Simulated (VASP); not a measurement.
Input:

```yaml
crystal:
  lattice:
    - [3.14061, 0.00000, 0.00000]
    - [0.00000, 3.14061, 0.00000]
    - [0.00000, 0.00000, 3.14061]
  atoms:
    - { symbol: Sr, position: [0.00000, 0.00000, 0.00000] }
    - { symbol: O, position: [0.50000, 0.50000, 0.50000] }
```

Method: PBE GGA, VASP's PBE PAW potentials (set 64) (plane waves; VASP). Numerical set-up: 520 eV cut-off, 8×8×8 Γ-centred mesh, Gaussian smearing of 0.050 eV, potentials Sr_sv O.

Problem. Estimate the energy per atom (σ→0), band gap (on the k-mesh) with the smallest direct gap where there is one.

Solution. 
```yaml
band gap (on the k-mesh): 2.75 eV
smallest direct gap (on the k-mesh): 2.84 eV
energy per atom (σ→0): -5.612 eV/atom
```

The absolute energy has meaning only against runs of the same code, potentials and settings.

The structure was generated: SrO was put into the CsCl type type (Pm-3m), which need not be its known phase. It was relaxed first, which changed the volume by -21 %. The start is the result of an earlier pass.
